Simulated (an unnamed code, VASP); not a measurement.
## One calculation of CaMg, two programs

```xyz
2
Lattice="3.7629 0.0000 0.0000 0.0000 3.7629 0.0000 0.0000 0.0000 3.7629" Properties=species:S:1:pos:R:3 pbc="T T T"
Ca    1.8814    1.8814    1.8814
Mg    0.0000    0.0000    0.0000
```

The cell was built by a generator and needn't be a form met in nature.

Alike in both runs: task single point; functional LDA; k mesh 5 × 5 × 5; occupations gaussian, width 0.0145 eV; no spin polarisation.

```csv
,VASP,unnamed code
version,VASP 6.6.1,unnamed code
potentials or method,"VASP PAW LDA potentials, release 64 (Ca_sv, Mg)",PAW plane waves
plane-wave cutoff (eV),520,420
valence electrons in the cell,12,20
```

|  | VASP | unnamed code | unnamed code less VASP |
| --- | --- | --- | --- |
| gap on the k mesh at the Fermi level (eV) | none | none | - |
| pressure (GPa) | 2.0 | 2.1 | +0.11 |

A gap of «none» marks a metal or a gap that the smearing closes. The two sets of potentials don't hold the same shells in valence.

Cost of the runs:

|  | VASP | unnamed code |
| --- | --- | --- |
| wall time | not given | 1.3 s |
| run on | 1 core | 1 thread |
| processor | Intel Xeon Platinum 8375C (Ice Lake) | AMD EPYC 7R43 (Zen 3) |
| launch command | `mpirun -np 1 vasp_std > vasp.out` | `dft run input.yaml --threads 1 --pin off --max-ram 2560MiB --backend cpu --events-out ev --progress --plain --runs-dir out` |

Each time is that of a single run on a shared host, so it is rough. A run may also have computed things that aren't shown. The unnamed code was a development build. These times show the scale of the cost.
